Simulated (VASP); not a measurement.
# LiF (I4/mmm) in VASP: a series of runs

The runs below take LiF through single point, with LDA.

All numbers are computed with VASP 6.6.1; they aren't measurements. Logs are shortened: lines on timing, memory, paths and dates and some standing lists are left out, and cuts for length are marked.

## (1) The crystal as given

It takes space group I4/mmm (No. 139, tetragonal). Conventional cell: a = 2.835 Å, b = 2.835 Å, c = 3.849 Å, α = 90.00°, β = 90.00°, γ = 90.00°. F (site symmetry 4/mmm) has 6 Li at 1.92 to 2.00 Å as nearest neighbours. Li (site symmetry 4/mmm) has 6 F at 1.92 to 2.00 Å as nearest neighbours.

The cell was built by a generator and needn't be a form met in nature.

## (2) Single point, LDA

Input file INCAR:

```
  PREC = Accurate
  ENCUT = 520
  EDIFF = 1E-6
  ISMEAR = 0
  SIGMA = 0.01
  LREAL = False
  LASPH = True
  NELM = 80
  ALGO = Normal
  ISIF = 2
  LWAVE = False
  LCHARG = True
  GGA = CA
  LELF = True
  LVHAR = True
  NBANDS = 18
```

Input file KPOINTS:

```
Automatic mesh
0
Gamma
  8 8 6
```

Input file POSCAR:

```
LiF
1.0
    2.8350000000      0.0000000000      0.0000000000
    0.0000000000      2.8350000000      0.0000000000
    0.0000000000      0.0000000000      3.8489851811
F Li
2 2
Direct
    0.0000000000      0.0000000000      0.0000000000
    0.5000000000      0.5000000000      0.5000000000
    0.5000000000      0.5000000000      0.0000000000
    0.0000000000      0.0000000000      0.5000000000
```

Potentials or basis: VASP PAW LDA potentials, release 64 (F, Li_sv).

On the command line:

```sh
> cat potpaw_LDA.64/F/POTCAR potpaw_LDA.64/Li_sv/POTCAR > POTCAR
> mpirun -np 1 vasp_std > vasp.out
```

OUTCAR:

```text
PREC = Accurate
   ENCUT = 520
   EDIFF = 1E-6
   ISMEAR = 0
   LREAL = False
   LASPH = True
   NELM = 80
   ISIF = 2
   GGA = CA

 ion  position               nearest neighbor table
   1  0.000  0.000  0.000-   4 1.92   4 1.92   3 2.00   3 2.00   3 2.00   3 2.00
   2  0.500  0.500  0.500-   3 1.92   3 1.92   4 2.00   4 2.00   4 2.00   4 2.00
   3  0.500  0.500  0.000-   2 1.92   2 1.92   1 2.00   1 2.00   1 2.00   1 2.00
   4  0.000  0.000  0.500-   1 1.92   1 1.92   2 2.00   2 2.00   2 2.00   2 2.00

  LATTYP: Found a simple tetragonal cell.
 ALAT       =     2.8350000000
 C/A-ratio  =     1.3576667305

  Lattice vectors:

 A1 = (   2.8350000000,   0.0000000000,   0.0000000000)
 A2 = (   0.0000000000,   2.8350000000,   0.0000000000)
 A3 = (   0.0000000000,   0.0000000000,   3.8489851811)

Analysis of symmetry for initial positions (statically):
=====================================================================
 Subroutine PRICEL returns following result:

  LATTYP: Found a body centered tetragonal cell.
 ALAT       =     2.8350000000
 C/A-ratio  =     1.3576667305

  Lattice vectors:

 A1 = (  -1.4175000000,  -1.4175000000,  -1.9244925906)
 A2 = (   1.4175000000,   1.4175000000,  -1.9244925905)
 A3 = (   1.4175000000,  -1.4175000000,   1.9244925906)

   2 primitive cells build up your supercell.

 Routine SETGRP: Setting up the symmetry group for a
 simple tetragonal supercell.

 Subroutine GETGRP returns: Found 16 space group operations
 (whereof 16 operations were pure point group operations)
 out of a pool of 16 trial point group operations.

The static configuration has the point symmetry D_4h.

Analysis of symmetry for dynamics (positions and initial velocities):
=====================================================================
 Subroutine PRICEL returns following result:

  LATTYP: Found a body centered tetragonal cell.
 ALAT       =     2.8350000000
 C/A-ratio  =     1.3576667305

  Lattice vectors:

 A1 = (  -1.4175000000,  -1.4175000000,  -1.9244925906)
 A2 = (   1.4175000000,   1.4175000000,  -1.9244925905)
 A3 = (   1.4175000000,  -1.4175000000,   1.9244925906)

   2 primitive cells build up your supercell.

 Routine SETGRP: Setting up the symmetry group for a
 simple tetragonal supercell.

 Subroutine GETGRP returns: Found 16 space group operations
 (whereof 16 operations were pure point group operations)
 out of a pool of 16 trial point group operations.

The dynamic configuration has the point symmetry D_4h.

 Subroutine INISYM returns: Found 16 space group operations
 (whereof 16 operations are pure point group operations),
 and found     2 'primitive' translations

----------------------------------------------------------------------------------------

                                     Primitive cell

  volume of cell :      15.4676

  direct lattice vectors                    reciprocal lattice vectors
    -1.417500000 -1.417500000 -1.924492591     0.000000000 -0.352733686 -0.259808743
     1.417500000  1.417500000 -1.924492591     0.352733686  0.000000000 -0.259808743
     1.417500000 -1.417500000  1.924492591     0.352733686 -0.352733686  0.000000000

  length of vectors
     2.778899824  2.778899824  2.778899824     0.438088617  0.438088617  0.498840763

  position of ions in fractional coordinates (direct lattice)
     0.000000000  0.000000000  0.000000000
     0.500000000  0.500000000  0.000000000

  ion indices of the primitive-cell ions
   primitive index   ion index
                 1           1
                 2           4

----------------------------------------------------------------------------------------

 KPOINTS: Automatic mesh

Automatic generation of k-mesh.
 Grid dimensions read from file:
 generate k-points for:    8    8    6

 Generating k-lattice:

  Cartesian coordinates                     Fractional coordinates (reciprocal lattice)
     0.044091711  0.000000000  0.000000000     0.125000000  0.000000000  0.000000000
     0.000000000  0.044091711  0.000000000     0.000000000  0.125000000  0.000000000
     0.000000000  0.000000000  0.043301457     0.000000000  0.000000000  0.166666667

  Length of vectors
     0.044091711  0.044091711  0.043301457

  Shift w.r.t. Gamma in fractional coordinates (k-lattice)
     0.000000000  0.000000000  0.000000000

 Subroutine IBZKPT returns following result:
 ===========================================

 Found     60 irreducible k-points:

 Following reciprocal coordinates:
            Coordinates               Weight
  0.000000  0.000000  0.000000      1.000000
  0.125000  0.000000  0.000000      4.000000
  0.250000  0.000000  0.000000      4.000000
  0.375000  0.000000  0.000000      4.000000
  0.500000  0.000000  0.000000      2.000000
  0.125000  0.125000  0.000000      4.000000
[... 16 lines left out ...]
  0.375000  0.125000  0.166667     16.000000
  0.500000  0.125000  0.166667      8.000000
 [... further k-points ...]
   k-points           NKPTS =     60   k-points in BZ     NKDIM =     60   number of bands    NBANDS=     18
   number of dos      NEDOS =    301   number of ions     NIONS =      4
   total plane-waves  NPLWV =  17280
   dimension x,y,z NGX =    24 NGY =   24 NGZ =   30
   dimension x,y,z NGXF=    48 NGYF=   48 NGZF=   60
   ions per type =               2   2
   NGX,Y,Z   is equivalent  to a cutoff of  14.07, 14.07, 12.96 a.u.
   NGXF,Y,Z  is equivalent  to a cutoff of  28.15, 28.15, 25.92 a.u.
 SYSTEM =  unknown system
   PREC   = accura    normal or accurate (medium, high low for compatibility)
   ISTART =      0    job   : 0-new  1-cont  2-samecut
   ICHARG =      2    charge: 1-file 2-atom 10-const
   ISPIN  =      1    spin polarized calculation?
   LNONCOLLINEAR =      F non collinear calculations
   LSORBIT =      F    spin-orbit coupling
   LASPH  =      T    aspherical Exc in radial PAW
   ENCUT  =  520.0 eV  38.22 Ry    6.18 a.u.   5.27  5.27  7.16*2*pi/ulx,y,z
   NELM   =     80;   NELMIN=  2; NELMDL= -5     # of ELM steps
   EDIFF  = 0.1E-05   stopping-criterion for ELM
   LREAL  =      F    real-space projection
   EDIFFG = 0.1E-04   stopping-criterion for IOM
   NSW    =      0    number of steps for IOM
   IBRION =     -1    ionic relax: 0-MD 1-quasi-New 2-CG
   NFREE  =      0    steps in history (QN), initial steepest desc. (CG)
   ISIF   =      2    stress and relaxation
   ISYM   =      2    0-nonsym 1-usesym 2-fastsym
   POTIM  = 0.5000    time-step for ionic-motion
   TEBEG  =    0.0;   TEEND  =   0.0 temperature during run
   PSTRESS=    0.0 pullay stress
   NELECT =      20.0000    total number of electrons
   NUPDOWN=      -1.0000    fix difference up-down
   EMIN   =  10.00;   EMAX   =-10.00  energy-range for DOS
   EFERMI =   0.00;   METHOD = LEGACY
   ISMEAR =     0;   SIGMA  =   0.01  broadening in eV -4-tet -1-fermi 0-gaus
   EFERMI_NEDOS =   21; number of points for ismear=-14 and -15
   IALGO  =     38    algorithm
   IMIX   =      4    mixing-type and parameters
     AMIX     =   0.40;   BMIX     =  1.00
     AMIX_MAG =   1.60;   BMIX_MAG =  1.00
  volume/ion in A,a.u.               =       7.73        52.19
  Fermi-wavevector in a.u.,A,eV,Ry     =   1.415579  2.675056 27.264215  2.003863
  Thomas-Fermi vector in A             =   2.537003
   LORBIT       =      0    0 simple, 1 ext, 2 COOP (PROOUT), +10 PAW based schemes
   GGA     = CA    functional components
   LHFCALC =     F    Hartree Fock is set to
   AEXX    =    0.0000 exact exchange contribution
   IVDW    =     0    specifies the selected vdW correction
   LEPSILON=     F    determine dielectric tensor
   LRPA    =     F    only Hartree local field effects (RPA)
 non-spin polarized calculation
 Gauss-broadening in eV      SIGMA  =   0.01
  energy-cutoff  :      520.00
  volume of cell :       30.94
 maximum number of plane-waves:       850
 NGX is ok and might be reduce to    24
   NGX = 11   NGY = 11   NGZ = 15

 number of electron      20.0000035 magnetization

 Free energy of the ion-electron system (eV)
  ---------------------------------------------------
  ext. energy  EPLUGINS =         0.00000000
  ---------------------------------------------------
  free energy    TOTEN  =       -20.98277659 eV

  energy without entropy =      -20.98277659  energy(sigma->0) =      -20.98277659

 E-fermi :  -0.8181     XC(G=0): -10.9435

 val. band max:       -0.9149654396   @ k =   0.0000   0.0000   0.0000
 cond. band min:       8.3836582674   @ k =   0.0000   0.0000   0.0000
 fundamental gap:      9.2986237070
 Fermi energy:        -0.8181075437

 k-point     1 :       0.0000    0.0000    0.0000
  band No.  band energies     occupation
      1     -40.5948      2.00000
      2     -40.4776      2.00000
      3     -20.6734      2.00000
      4     -19.8148      2.00000
      5      -4.2847      2.00000
      6      -2.1592      2.00000
[... 10 lines left out ...]
     17      22.8947      0.00000
     18      22.8955      0.00000

 k-point     2 :       0.1250    0.0000    0.0000
  band No.  band energies     occupation
      1     -40.5865      2.00000
      2     -40.4782      2.00000
      3     -20.6280      2.00000
      4     -19.8293      2.00000
      5      -4.1468      2.00000
      6      -2.3366      2.00000
[... 10 lines left out ...]
     17      20.7875      0.00000
     18      21.3248      0.00000

 k-point     3 :       0.2500    0.0000    0.0000
  band No.  band energies     occupation
      1     -40.5645      2.00000
      2     -40.4816      2.00000
      3     -20.5020      2.00000
      4     -19.8817      2.00000
      5      -3.7548      2.00000
      6      -2.7126      2.00000
[... 10 lines left out ...]
     17      20.0053      0.00000
     18      20.2562      0.00000

 k-point     4 :       0.3750    0.0000    0.0000
  band No.  band energies     occupation
      1     -40.5362      2.00000
      2     -40.4913      2.00000
      3     -20.3254      2.00000
      4     -19.9844      2.00000
      5      -3.1745      2.00000
      6      -2.9853      2.00000
[... 375 lines left out ...]
      4     -19.9312      2.00000
      5      -3.5624      2.00000
      6      -2.7394      2.00000
[... 10 lines left out ...]
     17      19.3693      0.00000
     18      20.1733      0.00000

 k-point    23 :       0.3750    0.1250    0.1667
  band No.  band energies     occupation
      1     -40.5278      2.00000
      2     -40.4920      2.00000
      3     -20.2710      2.00000
      4     -19.9957      2.00000
      5      -3.4561      2.00000
      6      -2.9299      2.00000
[... 10 lines left out ...]
     17      18.6241      0.00000
     18      19.2679      0.00000

 k-point    24 :       0.5000    0.1250    0.1667
  band No.  band energies     occupation
      1     -40.5062      2.00000
      2     -40.5062      2.00000
      3     -20.1135      2.00000
      4     -20.1135      2.00000
      5      -3.3444      2.00000
      6      -3.3444      2.00000
[... 10 lines left out ...]
     17      18.8311      0.00000
     18      18.8311      0.00000

 [... further k-points ...]
[... 5 lines left out ...]
  --------------------------------------------------------------------------------------
  -------------------------------------------------------------------------------------
  Total       -0.7997179     -0.7997179     -0.0435199      0.0000000      0.0000000      0.0000000
  in kB      -41.4185661    -41.4185661     -2.2539619      0.0000000      0.0000000      0.0000000
  external PRESSURE =     -28.3636980 kB  Pullay stress =       0.0000000 kB

 VOLUME and BASIS-vectors are now :
 -----------------------------------------------------------------------------
  energy-cutoff  :      520.00
  volume of cell :       30.94
      direct lattice vectors                 reciprocal lattice vectors
     2.835000000  0.000000000  0.000000000     0.352733686  0.000000000  0.000000000
     0.000000000  2.835000000  0.000000000     0.000000000  0.352733686  0.000000000
     0.000000000  0.000000000  3.848985181     0.000000000  0.000000000  0.259808743

 POSITION                                       TOTAL-FORCE (eV/Angst)
 -----------------------------------------------------------------------------------
      0.00000      0.00000      0.00000        -0.000000     -0.000000     -0.000000
      1.41750      1.41750      1.92449        -0.000000     -0.000000      0.000000
      1.41750      1.41750      0.00000         0.000000      0.000000     -0.000000
      0.00000      0.00000      1.92449        -0.000000     -0.000000     -0.000000
 -----------------------------------------------------------------------------------
    total drift:                                0.000000     -0.000000     -0.000000

  FREE ENERGIE OF THE ION-ELECTRON SYSTEM (eV)
  ---------------------------------------------------
  free  energy   TOTEN  =       -20.9827765852 eV

  energy  without entropy=      -20.9827765852  energy(sigma->0) =      -20.98277659
```

Run time: 20 s. Hardware: 1 thread of AMD EPYC 7R13 (Zen 3), shared host; peak memory 0.11 GiB.

Results:

```
Free energy            : -20.9828 eV
Band gap on the k mesh : 9.30 eV
```

Levels at points of the mesh, in eV from the valence-band top:
```
           k point  band 6  band 7  band 8  band 9  band 10  band 11  band 12  band 13  band 14  band 15
(0.00, 0.00, 0.00)   -1.24   -1.24   -0.12    0.00     0.00     9.30    15.43    15.87    17.83    19.98
(0.50, 0.00, 0.00)   -2.02   -1.60   -1.60   -0.36    -0.36    12.01    12.01    16.23    16.23    19.15
(0.50, 0.50, 0.00)   -3.42   -1.25   -1.25   -0.97    -0.97    14.65    14.65    16.46    16.46    17.76
(0.00, 0.00, 0.50)   -1.56   -0.63   -0.63   -0.63    -0.63    11.73    11.73    18.37    18.37    20.11
(0.50, 0.00, 0.50)   -2.78   -0.33   -0.33   -0.24    -0.24    10.62    10.62    16.99    16.99    18.43
(0.50, 0.50, 0.50)   -2.30   -2.30   -2.30   -0.94    -0.94    14.84    14.84    14.84    14.84    17.82
```

Caveat: the cutoff is under 1.25 times the usual one of these potentials, so pressure, stress and relaxed cells hold a basis-set (Pulay) error. A k mesh can miss the band edges.

## (3) Single point, LDA

This run uses another cell than the first one, of 8.26 Å³/atom, 1.068 times its volume.

Input file INCAR:

```
ALGO = Normal
EDIFF = 1E-6
ENCUT = 520
GGA = CA
ISIF = 2
ISMEAR = 0
LASPH = T
LCHARG = F
LREAL = F
LWAVE = F
NBANDS = 18
NELM = 80
PREC = Accurate
SIGMA = 0.01
```

Input file KPOINTS:

```
k-points
0
Gamma
  8 8 6
```

POSCAR, as its differences from that of step 2:

```diff
@@ -4,3 +4,3 @@
     0.0000000000      2.8350000000      0.0000000000
-    0.0000000000      0.0000000000      3.8489851811
+    0.0000000000      0.0000000000      4.1124931855
 F Li
```

Potentials or basis: VASP PAW LDA potentials, release 64 (F, Li_sv).

On the command line:

```sh
> cat potpaw_LDA.64/F/POTCAR potpaw_LDA.64/Li_sv/POTCAR > POTCAR
> mpirun -np 1 vasp_std > vasp.out
```

OUTCAR:

```text
EDIFF = 1E-6
   ENCUT = 520
   GGA = CA
   ISIF = 2
   ISMEAR = 0
   LASPH = T
   LREAL = F
   NELM = 80
   PREC = Accurate

 ion  position               nearest neighbor table
   1  0.000  0.000  0.000-   3 2.00   3 2.00   3 2.00   3 2.00   4 2.06   4 2.06
   2  0.500  0.500  0.500-   4 2.00   4 2.00   4 2.00   4 2.00   3 2.06   3 2.06
   3  0.500  0.500  0.000-   1 2.00   1 2.00   1 2.00   1 2.00   2 2.06   2 2.06
   4  0.000  0.000  0.500-   2 2.00   2 2.00   2 2.00   2 2.00   1 2.06   1 2.06

[... 717 lines left out ...]
     18      17.4732      0.00000

 [... further k-points ...]
[... 5 lines left out ...]
  --------------------------------------------------------------------------------------
  -------------------------------------------------------------------------------------
  Total       -1.4137538     -1.4137538     -1.6929966      0.0000000      0.0000000      0.0000000
  in kB      -68.5287866    -68.5287866    -82.0645024      0.0000000      0.0000000      0.0000000
  external PRESSURE =     -73.0406919 kB  Pullay stress =       0.0000000 kB

 VOLUME and BASIS-vectors are now :
 -----------------------------------------------------------------------------
  energy-cutoff  :      520.00
  volume of cell :       33.05
      direct lattice vectors                 reciprocal lattice vectors
     2.835000000  0.000000000  0.000000000     0.352733686  0.000000000  0.000000000
     0.000000000  2.835000000  0.000000000     0.000000000  0.352733686  0.000000000
     0.000000000  0.000000000  4.112493185     0.000000000  0.000000000  0.243161497

 POSITION                                       TOTAL-FORCE (eV/Angst)
 -----------------------------------------------------------------------------------
      0.00000      0.00000      0.00000        -0.000000     -0.000000      0.000000
      1.41750      1.41750      2.05625        -0.000000      0.000000     -0.000000
      1.41750      1.41750      0.00000         0.000000      0.000000      0.000000
      0.00000      0.00000      2.05625        -0.000000     -0.000000      0.000000
 -----------------------------------------------------------------------------------
    total drift:                                0.000000      0.000000     -0.000000

  FREE ENERGIE OF THE ION-ELECTRON SYSTEM (eV)
  ---------------------------------------------------
  free  energy   TOTEN  =       -20.9259017619 eV

  energy  without entropy=      -20.9259017619  energy(sigma->0) =      -20.92590176
```

OSZICAR:

```text
N       E                     dE             d eps       ncg     rms          rms(c)
DAV:   1     0.972397499680E+02    0.97240E+02   -0.10370E+04  2176   0.119E+03
DAV:   2    -0.138612568739E+02   -0.11110E+03   -0.10875E+03  2570   0.287E+02
DAV:   3    -0.218192583145E+02   -0.79580E+01   -0.78948E+01  3748   0.534E+01
DAV:   4    -0.219158724676E+02   -0.96614E-01   -0.96348E-01  2802   0.688E+00
DAV:   5    -0.219165885209E+02   -0.71605E-03   -0.71585E-03  2640   0.554E-01    0.599E+00
DAV:   6    -0.209561764323E+02    0.96041E+00   -0.22455E+00  2258   0.122E+01    0.190E+00
DAV:   7    -0.209379073953E+02    0.18269E-01   -0.65987E-02  2806   0.190E+00    0.117E+00
DAV:   8    -0.209261989916E+02    0.11708E-01   -0.25407E-02  3212   0.159E+00    0.219E-01
DAV:   9    -0.209258584990E+02    0.34049E-03   -0.30436E-03  2422   0.493E-01    0.633E-02
DAV:  10    -0.209259218359E+02   -0.63337E-04   -0.17308E-04  2896   0.111E-01    0.462E-02
DAV:  11    -0.209259016920E+02    0.20144E-04   -0.39750E-05  2388   0.623E-02    0.307E-03
DAV:  12    -0.209259017619E+02   -0.69943E-07   -0.25413E-06  2686   0.101E-02
   1 F= -.20925902E+02 E0= -.20925902E+02  d E =-.355425E-25
```

stdout:

```text
POSCAR found type information on POSCAR F Li
 POSCAR found :  2 types and       4 ions
 scaLAPACK will be used
 LDA part: xc-table for (Slater(with rela. corr.)+CA(PZ))
 , standard interpolation
 POSCAR, INCAR and KPOINTS ok, starting setup
 FFT: planning ... GRIDC
 FFT: planning ... GRID_SOFT
 FFT: planning ... GRID
 WAVECAR not read
 entering main loop
```

It took 23 s on 1 thread of AMD EPYC 7R13 (Zen 3), shared host; peak memory 0.11 GiB.

What came out:

| Quantity | Value |
| --- | --- |
| Free energy | -20.9259 eV |
| Band gap on the k mesh | 8.69 eV |

Caveat: the cutoff is under 1.25 times the usual one of these potentials, so pressure, stress and relaxed cells hold a basis-set (Pulay) error. As with any semilocal functional, this LDA gap is likely too small.
